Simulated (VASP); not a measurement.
# Si in VASP: how settings move the PBE single point

Aim: see what changed inputs do to the PBE single point of Si (lonsdaleite), under +2.0 % strain along z alone.

Program: VASP 6.6.1. PAW datasets, plane waves. The values are computed, spin-unpolarised, and not measurements.

## (1) The cell

The cell comes from an earlier relaxation with r2SCAN in another program, then strained, with the atoms relaxed again.

The symmetry is P6_3/mmc (No. 194, hexagonal); a = 3.832 Å, c = 6.468 Å in the conventional setting, 20.56 Å³ an atom. Si has 4 Si at 2.36–2.41 Å.

As a file:

```cif
data_structure
_symmetry_space_group_name_H-M 'P 1'
_symmetry_Int_Tables_number 1
_cell_length_a 3.8321
_cell_length_b 3.8321
_cell_length_c 6.4680
_cell_angle_alpha 90.000
_cell_angle_beta 90.000
_cell_angle_gamma 120.000
_cell_volume 82.26
loop_
_atom_site_label
_atom_site_type_symbol
_atom_site_fract_x
_atom_site_fract_y
_atom_site_fract_z
_atom_site_occupancy
Si1 Si 0.33333 0.66667 0.00159 1
Si2 Si 0.66667 0.33333 0.50159 1
Si3 Si 0.33333 0.66667 0.37341 1
Si4 Si 0.66667 0.33333 0.87341 1
```

## (2) Reference

The input, INCAR:

```
ENCUT = 520.000000
SIGMA = 0.020000
EDIFF = 1.00e-07
GGA = PE
PREC = Accurate
IBRION = -1
ISIF = 2
ISMEAR = -1
NBANDS = 16
NELM = 120
NSW = 0
LASPH = .TRUE.
LCHARG = .TRUE.
LELF = .TRUE.
LWAVE = .FALSE.
LREAL = .FALSE.
```

The input, KPOINTS:

```
KPOINTS created by Atomic Simulation Environment
0
Gamma
12 12 4
0 0 0
```

The input, POSCAR:

```
Si
 1.0000000000000000
     3.8321295590073570    0.0000000000000000    0.0000000000000000
    -1.9160647795036785    3.3187215486936292    0.0000000000000000
     0.0000000000000000    0.0000000000000000    6.4680411976999999
 Si
   4
Cartesian
 -0.0000000000000000  2.2124810324624193  0.0102558172823780
  1.9160647795036783  1.1062405162312097  3.2442764161323776
 -0.0000000000000000  2.2124810324624193  2.4152596318551223
  1.9160647795036783  1.1062405162312097  5.6492802307051218
```

A file KPOINTS_OPT adds named points for the levels; it doesn't enter the self-consistent loop.

Potentials: the recommended PBE PAW datasets, 16 valence electrons.

Started as:

```
$ mpirun -np 1 vasp_std
```

The closing lines of the self-consistent loop in OSZICAR:

```text
DAV:  11    -0.216423038297E+02   -0.74975E-05   -0.12515E-05  2384   0.188E-02    0.122E-02
DAV:  12    -0.216423061033E+02   -0.22736E-05   -0.25157E-06  2104   0.887E-03    0.365E-03
DAV:  13    -0.216423061288E+02   -0.25487E-07   -0.38537E-07  2384   0.319E-03
   1 F= -.21642306E+02 E0= -.21642306E+02  d E =-.924573E-08
```

Wall time 58 s (1 MPI rank of Intel Xeon Platinum 8488C, shared host); peak memory 0.24 GiB.

It gives: energy (σ→0) -21.6423 eV, pressure -0.63 GPa, gap on the mesh 0.53 eV.

## (3) Try 1

The input, INCAR:

```
ENCUT = 520.000000
SIGMA = 0.020000
EDIFF = 1.00e-07
PREC = Accurate
IBRION = -1
ISIF = 2
ISMEAR = -1
NBANDS = 16
NSW = 0
LASPH = .TRUE.
LCHARG = .FALSE.
LWAVE = .FALSE.
LREAL = .FALSE.
IMIX = 1
AMIX = 0.2
METAGGA = RTPSS
NELM = 53
```

KPOINTS is that of step 2.

POSCAR is that of step 2.

Started as:

```
$ mpirun -np 1 vasp_std
```

Standard output, without the iteration lines:

```text
POSCAR found type information on POSCAR Si
 POSCAR found :  1 types and       4 ions
 -----------------------------------------------------------------------------
|                                                                             |
|                                                                             |
|     You enforced a specific xc type in the INCAR file but a different       |
|     I HOPE YOU KNOW WHAT YOU ARE DOING!                                     |
|                                                                             |
 -----------------------------------------------------------------------------

 LDA part: xc-table for (None), standard interpolation
 POSCAR, INCAR and KPOINTS ok, starting setup
 FFT: planning ... GRIDC
 FFT: planning ... GRID_SOFT
 FFT: planning ... GRID
 WAVECAR not read
 entering main loop
```

OSZICAR (excerpt; [...] marks lines left out):

```text
N       E                     dE             d eps       ncg     rms          rms(c)
DAV:   1     0.289720984919E+02    0.28972E+02   -0.70248E+03  3648   0.258E+03
DAV:   2    -0.182604092068E+02   -0.47233E+02   -0.43043E+02  1824   0.168E+02
DAV:   3    -0.261465965923E+02   -0.78862E+01   -0.71546E+01  3648   0.121E+02
DAV:   4    -0.264692289723E+02   -0.32263E+00   -0.31401E+00  2136   0.121E+01
DAV:   5    -0.265089912904E+02   -0.39762E-01   -0.39460E-01  3568   0.960E+00    0.105E+01
DAV:   6    -0.268316042857E+02   -0.32261E+00   -0.16068E+01  2576   0.366E+01    0.883E+00
DAV:   7    -0.268428868817E+02   -0.11283E-01   -0.12228E+00  2360   0.137E+01    0.687E+00
DAV:   8    -0.268168705502E+02    0.26016E-01   -0.12718E-02  2264   0.694E-01    0.547E+00
DAV:   9    -0.268034773499E+02    0.13393E-01   -0.53225E-03  2400   0.443E-01    0.436E+00
DAV:  10    -0.267980968648E+02    0.53805E-02   -0.33179E-03  2320   0.364E-01    0.346E+00
[... 26 lines left out ...]
DAV:  37    -0.268017608260E+02   -0.13982E-05   -0.24629E-07  2072   0.339E-03    0.760E-03
DAV:  38    -0.268017618534E+02   -0.10273E-05   -0.18419E-07  1968   0.292E-03    0.619E-03
DAV:  39    -0.268017626071E+02   -0.75377E-06   -0.13949E-07  1776   0.256E-03    0.505E-03
DAV:  40    -0.268017631583E+02   -0.55115E-06   -0.10657E-07  1680   0.229E-03    0.414E-03
DAV:  41    -0.268017635597E+02   -0.40143E-06   -0.79741E-08  1512   0.201E-03    0.339E-03
DAV:  42    -0.268017638506E+02   -0.29091E-06   -0.59790E-08  1464   0.175E-03    0.279E-03
DAV:  43    -0.268017640602E+02   -0.20961E-06   -0.44877E-08  1368   0.152E-03    0.230E-03
DAV:  44    -0.268017642102E+02   -0.14999E-06   -0.33618E-08  1272   0.131E-03    0.191E-03
DAV:  45    -0.268017643158E+02   -0.10561E-06   -0.25283E-08  1160   0.113E-03    0.158E-03
DAV:  46    -0.268017643904E+02   -0.74524E-07   -0.19008E-08  1120   0.979E-04
   1 F= -.26801764E+02 E0= -.26801764E+02  d E =-.187698E-07
```

OUTCAR, selected sections:

```text
k-points           NKPTS =     57   k-points in BZ     NKDIM =     57   number of bands    NBANDS=     16

   NELECT =      16.0000    total number of electrons

   dimension x,y,z NGX =    30 NGY =   30 NGZ =   48
   dimension x,y,z NGXF=    60 NGYF=   60 NGZF=   96

  energy-cutoff  :      520.00
  volume of cell :       82.26
      direct lattice vectors                 reciprocal lattice vectors
     3.832129559  0.000000000  0.000000000     0.260951511  0.150660425  0.000000000
    -1.916064780  3.318721549  0.000000000     0.000000000  0.301320851  0.000000000
     0.000000000  0.000000000  6.468041198     0.000000000  0.000000000  0.154606313

 k-points in reciprocal lattice and weights: KPOINTS created by Atomic Simulation Env
   0.00000000  0.00000000  0.00000000       0.002
   0.08333333  0.00000000  0.00000000       0.010
   0.16666667  0.00000000  0.00000000       0.010
   0.25000000 -0.00000000  0.00000000       0.010
   0.33333333  0.00000000  0.00000000       0.010
   0.41666667  0.00000000  0.00000000       0.010
   0.50000000 -0.00000000  0.00000000       0.005
   0.08333333  0.08333333  0.00000000       0.010
[... 49 more k-points ...]

 E-fermi :   6.0707

 k-point     1 :       0.0000    0.0000    0.0000
  band No.  band energies     occupation
      1      -6.4547      2.00000
      2      -4.2716      2.00000
      3      -1.4664      2.00000
      4       4.4101      2.00000
      5       4.4101      2.00000
      6       5.3232      2.00000
      7       5.8266      1.99999
      8       5.8266      1.99999
      9       7.1041      0.00000
     10       7.8895      0.00000
     11       7.9849      0.00000
     12       7.9849      0.00000
     13       9.5388      0.00000
     14      10.0819      0.00000
     15      10.0819      0.00000
     16      11.8976      0.00000

 k-point     2 :       0.0833    0.0000    0.0000
  band No.  band energies     occupation
      1      -6.3719      2.00000
      2      -4.1870      2.00000
      3      -1.4200      2.00000
      4       3.7186      2.00000
      5       4.2375      2.00000
      6       5.2029      2.00000
      7       5.2260      2.00000
      8       5.6727      2.00000
      9       7.4921      0.00000
     10       7.9690      0.00000
     11       8.1500      0.00000
     12       8.2403      0.00000
     13       9.7392      0.00000
     14      10.3688      0.00000
     15      10.3968      0.00000
     16      11.3341      0.00000

 k-point     3 :       0.1667    0.0000    0.0000
  band No.  band energies     occupation
      1      -6.1257      2.00000
      2      -3.9352      2.00000
      3      -1.3074      2.00000
      4       2.5097      2.00000
      5       3.8548      2.00000
      6       3.9602      2.00000
      7       4.9180      2.00000
      8       5.3220      2.00000
      9       7.2665      0.00000
     10       8.2040      0.00000
     11       8.7774      0.00000
     12       9.2789      0.00000
     13       9.3630      0.00000
     14      10.5029      0.00000
     15      11.2265      0.00000
     16      11.6218      0.00000

[... the tables of k-points 4 to 57 left out ...]

  Total       -0.4777592     -0.4777592     -2.3421563      0.0000000     -0.0000000      0.0000000
  in kB       -9.3054172     -9.3054172    -45.6186759      0.0000000     -0.0000000      0.0000000
  external PRESSURE =     -21.4098368 kB  Pullay stress =       0.0000000 kB

 POSITION                                       TOTAL-FORCE (eV/Angst)
 -----------------------------------------------------------------------------------
      0.00000      2.21248      0.01026        -0.000000      0.000000      0.009677
      1.91606      1.10624      3.24428         0.000000      0.000000      0.009677
      0.00000      2.21248      2.41526        -0.000000      0.000000     -0.009677
      1.91606      1.10624      5.64928         0.000000      0.000000     -0.009677
 -----------------------------------------------------------------------------------
    total drift:                                0.000000     -0.000000      0.000000

  FREE ENERGIE OF THE ION-ELECTRON SYSTEM (eV)
  ---------------------------------------------------
  free  energy   TOTEN  =       -26.8017643904 eV

  energy  without entropy=      -26.8017643716  energy(sigma->0) =      -26.80176438
```

Wall time 9.1 min (1 MPI rank of Intel Xeon Platinum 8488C, shared host); peak memory 0.22 GiB.

Changed: IMIX = 1, AMIX = 0.2, METAGGA = RTPSS, NELM = 53. VASP runs to the end. Its total energy is on another scale than the reference's; the pressure goes from -0.6 to -2.1 GPa, the gap on the mesh goes from 0.53 to 0.50 eV. The functional is now revTPSS, on datasets made with PBE.

## (4) Try 2

The input, INCAR:

```
SIGMA = 0.020000
EDIFF = 1.00e-07
GGA = PE
PREC = Accurate
IBRION = -1
ISIF = 2
ISMEAR = -1
NBANDS = 16
NELM = 120
NSW = 0
LASPH = .TRUE.
LCHARG = .FALSE.
LWAVE = .FALSE.
LREAL = .FALSE.
ENCUT = 800
```

KPOINTS is that of step 2.

POSCAR is that of step 2.

Started as:

```
$ mpirun -np 1 vasp_std
```

Printed to the terminal (iteration lines stand in OSZICAR):

```text
POSCAR found type information on POSCAR Si
 POSCAR found :  1 types and       4 ions
 LDA part: xc-table for (Slater+PW92), standard interpolation
 POSCAR, INCAR and KPOINTS ok, starting setup
 FFT: planning ... GRIDC
 FFT: planning ... GRID_SOFT
 FFT: planning ... GRID
 WAVECAR not read
 entering main loop
```

OSZICAR:

```text
N       E                     dE             d eps       ncg     rms          rms(c)
DAV:   1     0.373705864228E+02    0.37371E+02   -0.76906E+03  1824   0.115E+03
DAV:   2    -0.194910659248E+02   -0.56862E+02   -0.51384E+02  2352   0.140E+02
DAV:   3    -0.219514882941E+02   -0.24604E+01   -0.24257E+01  2576   0.268E+01
DAV:   4    -0.219830273575E+02   -0.31539E-01   -0.31529E-01  2176   0.367E+00
DAV:   5    -0.219835486947E+02   -0.52134E-03   -0.52130E-03  2592   0.470E-01    0.666E+00
DAV:   6    -0.217483650620E+02    0.23518E+00   -0.96647E-02  2176   0.148E+00    0.405E+00
DAV:   7    -0.216397615347E+02    0.10860E+00   -0.20586E-01  2256   0.225E+00    0.240E-01
DAV:   8    -0.216420755818E+02   -0.23140E-02   -0.15657E-02  2128   0.652E-01    0.117E-01
DAV:   9    -0.216424673874E+02   -0.39181E-03   -0.60457E-04  2440   0.144E-01    0.870E-02
DAV:  10    -0.216426280071E+02   -0.16062E-03   -0.16841E-04  2120   0.651E-02    0.168E-02
DAV:  11    -0.216426356200E+02   -0.76128E-05   -0.12683E-05  2504   0.191E-02    0.122E-02
DAV:  12    -0.216426379110E+02   -0.22911E-05   -0.25445E-06  2032   0.902E-03    0.362E-03
DAV:  13    -0.216426379377E+02   -0.26681E-07   -0.38218E-07  2400   0.320E-03
   1 F= -.21642638E+02 E0= -.21642638E+02  d E =-.924534E-08
```

Parts of OUTCAR:

```text
k-points           NKPTS =     57   k-points in BZ     NKDIM =     57   number of bands    NBANDS=     16

   NELECT =      16.0000    total number of electrons

   dimension x,y,z NGX =    36 NGY =   36 NGZ =   60
   dimension x,y,z NGXF=    72 NGYF=   72 NGZF=  120

  energy-cutoff  :      800.00
  volume of cell :       82.26
      direct lattice vectors                 reciprocal lattice vectors
     3.832129559  0.000000000  0.000000000     0.260951511  0.150660425  0.000000000
    -1.916064780  3.318721549  0.000000000     0.000000000  0.301320851  0.000000000
     0.000000000  0.000000000  6.468041198     0.000000000  0.000000000  0.154606313

 k-points in reciprocal lattice and weights: KPOINTS created by Atomic Simulation Env
   0.00000000  0.00000000  0.00000000       0.002
   0.08333333  0.00000000  0.00000000       0.010
   0.16666667  0.00000000  0.00000000       0.010
   0.25000000 -0.00000000  0.00000000       0.010
   0.33333333  0.00000000  0.00000000       0.010
   0.41666667  0.00000000  0.00000000       0.010
   0.50000000 -0.00000000  0.00000000       0.005
   0.08333333  0.08333333  0.00000000       0.010
[... 49 more k-points ...]

 E-fermi :   6.1012

 k-point     1 :       0.0000    0.0000    0.0000
  band No.  band energies     occupation
      1      -6.2298      2.00000
      2      -4.1100      2.00000
      3      -1.3218      2.00000
      4       4.4422      2.00000
      5       4.4422      2.00000
      6       5.3539      2.00000
      7       5.8418      2.00000
      8       5.8418      2.00000
      9       7.0243      0.00000
     10       7.7702      0.00000
     11       7.9232      0.00000
     12       7.9232      0.00000
     13       9.2259      0.00000
     14       9.9716      0.00000
     15       9.9716      0.00000
     16      11.8403      0.00000

 k-point     2 :       0.0833    0.0000    0.0000
  band No.  band energies     occupation
      1      -6.1490      2.00000
      2      -4.0274      2.00000
      3      -1.2781      2.00000
      4       3.7576      2.00000
      5       4.2721      2.00000
      6       5.2035      2.00000
      7       5.2553      2.00000
      8       5.6883      2.00000
      9       7.4287      0.00000
     10       7.8517      0.00000
     11       8.0911      0.00000
     12       8.1723      0.00000
     13       9.5288      0.00000
     14      10.1775      0.00000
     15      10.2826      0.00000
     16      11.3139      0.00000

 k-point     3 :       0.1667    0.0000    0.0000
  band No.  band energies     occupation
      1      -5.9087      2.00000
      2      -3.7813      2.00000
      3      -1.1735      2.00000
      4       2.5738      2.00000
      5       3.8951      2.00000
      6       3.9634      2.00000
      7       4.9466      2.00000
      8       5.3397      2.00000
      9       7.2540      0.00000
     10       8.0823      0.00000
     11       8.6963      0.00000
     12       9.1943      0.00000
     13       9.2332      0.00000
     14      10.5365      0.00000
     15      11.0998      0.00000
     16      11.4608      0.00000

[... the tables of k-points 4 to 57 left out ...]

  Total        0.3008154      0.3008154     -1.5570249      0.0000000      0.0000000      0.0000000
  in kB        5.8590458      5.8590458    -30.3265055      0.0000000      0.0000000      0.0000000
  external PRESSURE =      -6.2028046 kB  Pullay stress =       0.0000000 kB

 POSITION                                       TOTAL-FORCE (eV/Angst)
 -----------------------------------------------------------------------------------
      0.00000      2.21248      0.01026        -0.000000     -0.000000      0.008196
      1.91606      1.10624      3.24428        -0.000000      0.000000      0.008196
      0.00000      2.21248      2.41526         0.000000      0.000000     -0.008196
      1.91606      1.10624      5.64928         0.000000      0.000000     -0.008196
 -----------------------------------------------------------------------------------
    total drift:                                0.000000     -0.000000      0.000000

  FREE ENERGIE OF THE ION-ELECTRON SYSTEM (eV)
  ---------------------------------------------------
  free  energy   TOTEN  =       -21.6426379377 eV

  energy  without entropy=      -21.6426379285  energy(sigma->0) =      -21.64263793
```

Run time: 79 s. Hardware: 1 MPI rank of Intel Xeon Platinum 8488C, shared host; peak memory 0.31 GiB.

Changed: ENCUT = 800. The run ends normally. Against the reference the energy moves by -0.1 meV/atom.

(Part 1 of 2 ends here.)
